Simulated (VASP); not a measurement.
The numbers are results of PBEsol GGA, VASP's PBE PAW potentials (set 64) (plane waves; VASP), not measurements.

VASP input:

POSCAR:
```
Li
1
   -1.5067904511     1.5067904511     1.5067904511
    1.5067904511    -1.5067904511     1.5067904511
    1.5067904511     1.5067904511    -1.5067904511
Li
1
Direct
  0.0000000000   0.0000000000   0.0000000000
```

KPOINTS:
```
kpoints
0
G
 17 17 17
0 0 0
```

**INCAR**
```
! general
SYSTEM  = Li
PREC    = Accurate
ENCUT   = 620
LREAL   = .FALSE.
LASPH   = .TRUE.

! electronic loop
EDIFF   = 1E-6
NELM    = 100
ALGO    = Normal

! smearing
ISMEAR  = 1
SIGMA   = 0.1

! functional
GGA     = PS

! ions
IBRION  = 2
NSW     = 40
ISIF    = 3
EDIFFG  = -0.02
PSTRESS = 200

! output
LWAVE   = .FALSE.
LCHARG  = .FALSE.
```

POTCAR, in this order: Li_sv (PBE.64 set). Program: vasp_std.

Energy and stress use the plane-wave basis of the starting cell.

**Question.** What does the run give for the energy per atom (σ→0, without the PV term), volume per atom, band gap (on the k-mesh)?

**Answer.** 
```yaml
energy per atom (σ→0): -1.599 eV/atom
band gap (on the k-mesh): none (metal, semimetal or under 0.01 eV)
volume_per_atom: 11.41 Å^3/atom
```

**OSZICAR**
```
...
   3 F= -.17505404E+00 E0= -.17503824E+00  d E =-.786476E-01
       N       E                     dE             d eps       ncg     rms          rms(c)
DAV:   1    -0.159921134736E+01    0.88324E-02   -0.38774E-03  1870   0.658E-01    0.116E-01
DAV:   2    -0.159916161712E+01    0.49730E-04   -0.21190E-04  1815   0.166E-01    0.706E-02
DAV:   3    -0.159913055513E+01    0.31062E-04   -0.98068E-05  2370   0.789E-02    0.114E-02
DAV:   4    -0.159912925419E+01    0.13009E-05   -0.61849E-06  1765   0.310E-02    0.317E-03
DAV:   5    -0.159912966239E+01   -0.40820E-06   -0.64920E-07  1340   0.987E-03
   4 F= -.17514879E+00 E0= -.17513175E+00  d E =-.787424E-01
```

The compound is Li in the bcc structure. This run relaxes it under an external pressure of 20 GPa, so F and E0 in the OSZICAR include the PV term. Symmetry was kept, so distortions that lower it aren't found.
